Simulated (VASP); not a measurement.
Calculation: PBE GGA, VASP's PBE PAW potentials (set 64) (plane waves; VASP).

Input for VASP

### INCAR
```
ALGO  =  Normal
EDIFF  =  1E-6
ENCUT  =  400
GGA  =  PE
ISIF  =  2
ISMEAR  =  0
LASPH  =  .True.
LCHARG  =  .False.
LMAXMIX  =  4
LREAL  =  .False.
LWAVE  =  .False.
NELM  =  100
PREC  =  Accurate
SIGMA  =  0.05
SYSTEM  =  CdTe
```

File KPOINTS:
```
Automatic mesh
0
Gamma
4 4 4
0 0 0
```

POSCAR:
```
CdTe
1
    0.0000000000     3.3048000000     3.3048000000
    3.3048000000     0.0000000000     3.3048000000
    3.3048000000     3.3048000000     0.0000000000
Cd Te
1 1
Direct
  0.0000000000   0.0000000000   0.0000000000
  0.2500000000   0.2500000000   0.2500000000
```

POTCAR, in this order: Cd Te (PBE.64 set). Program: vasp_std.

Output

### OUTCAR
```
 ion  position               nearest neighbor table
   1  0.000  0.000  0.000-   2 2.86   2 2.86   2 2.86   2 2.86
   2  0.250  0.250  0.250-   1 2.86   1 2.86   1 2.86   1 2.86
  LATTYP: Found a face centered cubic cell.
 ALAT       =     6.6096000000
 Subroutine PRICEL returns:
 Original cell was already a primitive cell.
 Subroutine GETGRP returns: Found 24 space group operations
The static configuration has the point symmetry T_d .
The dynamic configuration has the point symmetry T_d .
 Subroutine INISYM returns: Found 24 space group operations
 Subroutine IBZKPT returns following result:
 Found      8 irreducible k-points:

 Following reciprocal coordinates:
            Coordinates               Weight
  0.000000  0.000000  0.000000      1.000000
  0.250000  0.000000  0.000000      8.000000
  0.500000  0.000000  0.000000      4.000000
  0.250000  0.250000  0.000000      6.000000
  0.500000  0.250000  0.000000     24.000000
 -0.250000  0.250000  0.000000     12.000000
  0.500000  0.500000  0.000000      3.000000
 -0.250000  0.500000  0.250000      6.000000
   k-points           NKPTS =      8   k-points in BZ     NKDIM =      8   number of bands    NBANDS=     13
   number of dos      NEDOS =    301   number of ions     NIONS =      2
   total plane-waves  NPLWV =  27000
   dimension x,y,z NGX =    30 NGY =   30 NGZ =   30
   dimension x,y,z NGXF=    60 NGYF=   60 NGZF=   60
   ions per type =               1   1
   PREC   = accura    normal or accurate (medium, high low for compatibility)
   ISTART =      0    job   : 0-new  1-cont  2-samecut
   ICHARG =      2    charge: 1-file 2-atom 10-const
   ISPIN  =      1    spin polarized calculation?
   LNONCOLLINEAR =      F non collinear calculations
   LSORBIT =      F    spin-orbit coupling
   INIWAV =      1    electr: 0-lowe 1-rand  2-diag
   ENCUT  =  400.0 eV  29.40 Ry    5.42 a.u.   7.62  7.62  7.62*2*pi/ulx,y,z
   NELM   =    100;   NELMIN=  2; NELMDL= -5     # of ELM steps
   EDIFF  = 0.1E-05   stopping-criterion for ELM
   LREAL  =      F    real-space projection
   NLSPLINE    = F    spline interpolate recip. space projectors
   LMAXMIX     =    4 max onsite mixed and CHGCAR
   VOSKOWN=      0    Vosko Wilk Nusair interpolation
   EDIFFG = 0.1E-04   stopping-criterion for IOM
   NSW    =      0    number of steps for IOM
   NBLOCK =      1;   KBLOCK =      1    inner block; outer block
   IBRION =     -1    ionic relax: 0-MD 1-quasi-New 2-CG
   NFREE  =      0    steps in history (QN), initial steepest desc. (CG)
   ISIF   =      2    stress and relaxation
   ISYM   =      2    0-nonsym 1-usesym 2-fastsym
   TEIN   =    0.0    initial temperature
   TEBEG  =    0.0;   TEEND  =   0.0 temperature during run
   SMASS  =  -3.00    Nose mass-parameter (am)
   PSTRESS=    0.0 pullay stress
   NELECT =      18.0000    total number of electrons
   EFERMI =   0.00;   METHOD = LEGACY
   ISMEAR =     0;   SIGMA  =   0.05  broadening in eV -4-tet -1-fermi 0-gaus
   IALGO  =     38    algorithm
   LDIAG  =      T    sub-space diagonalisation (order eigenvalues)
   IMIX   =      4    mixing-type and parameters
     AMIX     =   0.40;   BMIX     =  1.00
     AMIX_MAG =   1.60;   BMIX_MAG =  1.00
     AMIN     =   0.10
   GGA     = PE    functional components
   VOSKOWN =     0    Vosko Wilk Nusair interpolation
   LHFCALC =     F    Hartree Fock is set to
   LHFONE  =     F    Hartree Fock one center treatment
   AEXX    =    0.0000 exact exchange contribution
   IVDW    =     0    specifies the selected vdW correction
   LEPSILON=     F    determine dielectric tensor
   LRPA    =     F    only Hartree local field effects (RPA)
  energy-cutoff  :      400.00
  volume of cell :       72.19
      direct lattice vectors                 reciprocal lattice vectors
...
```

### OSZICAR
```
       N       E                     dE             d eps       ncg     rms          rms(c)
DAV:   1     0.868508518945E+02    0.86851E+02   -0.69776E+03   208   0.947E+02
DAV:   2    -0.162469743646E+01   -0.88476E+02   -0.85797E+02   243   0.250E+02
DAV:   3    -0.497028662776E+01   -0.33456E+01   -0.33422E+01   243   0.520E+01
DAV:   4    -0.500232171210E+01   -0.32035E-01   -0.32033E-01   287   0.437E+00
DAV:   5    -0.500241251649E+01   -0.90804E-04   -0.90804E-04   253   0.217E-01    0.516E+00
DAV:   6    -0.476808669749E+01    0.23433E+00   -0.48659E-01   228   0.867E+00    0.425E+00
DAV:   7    -0.475069768096E+01    0.17389E-01   -0.12485E-01   223   0.253E+00    0.170E+00
DAV:   8    -0.475171956451E+01   -0.10219E-02   -0.10773E-02   218   0.141E+00    0.489E-01
DAV:   9    -0.475212669679E+01   -0.40713E-03   -0.10531E-03   218   0.367E-01    0.111E-01
DAV:  10    -0.475221185990E+01   -0.85163E-04   -0.14366E-04   238   0.122E-01    0.529E-02
DAV:  11    -0.475226301972E+01   -0.51160E-04   -0.95942E-05   216   0.681E-02    0.342E-02
DAV:  12    -0.475226207663E+01    0.94308E-06   -0.33977E-06   225   0.168E-02
   1 F= -.47522621E+01 E0= -.47522621E+01  d E =-.119377E-10
```

File OUTCAR:
```
------------------------ aborting loop because EDIFF is reached ----------------------------------------
  FORCE on cell =-STRESS in cart. coord.  units (eV):
  Direction    XX          YY          ZZ          XY          YZ          ZX
  --------------------------------------------------------------------------------------
  Total        0.0655942      0.0655942      0.0655942     -0.0000000     -0.0000000      0.0000000
  in kB        1.4558288      1.4558288      1.4558288     -0.0000000     -0.0000000      0.0000000
  external PRESSURE =       1.4558288 kB  Pullay stress =       0.0000000 kB
  volume of cell :       72.19
      direct lattice vectors                 reciprocal lattice vectors
     0.000000000  3.304800000  3.304800000    -0.151295086  0.151295086  0.151295086
     3.304800000  0.000000000  3.304800000     0.151295086 -0.151295086  0.151295086
     3.304800000  3.304800000  0.000000000     0.151295086  0.151295086 -0.151295086
  FREE ENERGIE OF THE ION-ELECTRON SYSTEM (eV)
  ---------------------------------------------------
  free  energy   TOTEN  =        -4.7522620766 eV

  energy  without entropy=       -4.7522620766  energy(sigma->0) =       -4.75226208
```
(Selected blocks of OUTCAR.)

**OUTCAR**
```
 val. band max:        1.8565898014   @ k =   0.0000   0.0000   0.0000

 cond. band min:       2.4352832894   @ k =   0.0000   0.0000   0.0000


 Fermi energy:         2.0717810664

 k-point     1 :       0.0000    0.0000    0.0000
  band No.  band energies     occupation
      1      -8.9922      2.00000
      2      -6.2747      2.00000
      3      -6.2747      2.00000
      4      -6.2747      2.00000
      5      -6.0570      2.00000
      6      -6.0570      2.00000
      7       1.8566      2.00000
      8       1.8566      2.00000
      9       1.8566      2.00000
     10       2.4353      0.00000
     11       6.4740      0.00000
     12       6.4740      0.00000
     13       6.4740      0.00000

 k-point     2 :       0.2500    0.0000    0.0000
  band No.  band energies     occupation
      1      -8.8191      2.00000
      2      -6.2444      2.00000
      3      -6.2444      2.00000
      4      -6.0923      2.00000
      5      -6.0569      2.00000
      6      -6.0569      2.00000
      7      -0.7284      2.00000
      8       1.4748      2.00000
      9       1.4748      2.00000
     10       3.7282      0.00000
     11       6.9892      0.00000
     12       6.9892      0.00000
     13       7.1072      0.00000

 k-point     3 :       0.5000    0.0000    0.0000
  band No.  band energies     occupation
      1      -8.6495      2.00000
      2      -6.2212      2.00000
      3      -6.2212      2.00000
      4      -6.0488      2.00000
      5      -6.0488      2.00000
      6      -5.7453      2.00000
      7      -2.2564      2.00000
      8       1.1625      2.00000
      9       1.1625      2.00000
     10       3.5995      0.00000
     11       7.0454      0.00000
     12       7.0454      0.00000
     13       8.8646      0.00000

 k-point     4 :       0.2500    0.2500    0.0000
  band No.  band energies     occupation
      1      -8.7631      2.00000
      2      -6.2096      2.00000
      3      -6.2096      2.00000
...
```

Unless said otherwise, spin-orbit coupling is left out, though it shifts the bands of the heavy elements here.

The compound is CdTe in the zinc blende structure. The cell was not relaxed at this level. The run is one of a series of settings (KPOINTS 4×4×4 Γ-centred mesh against the base run), some of them coarse on purpose.
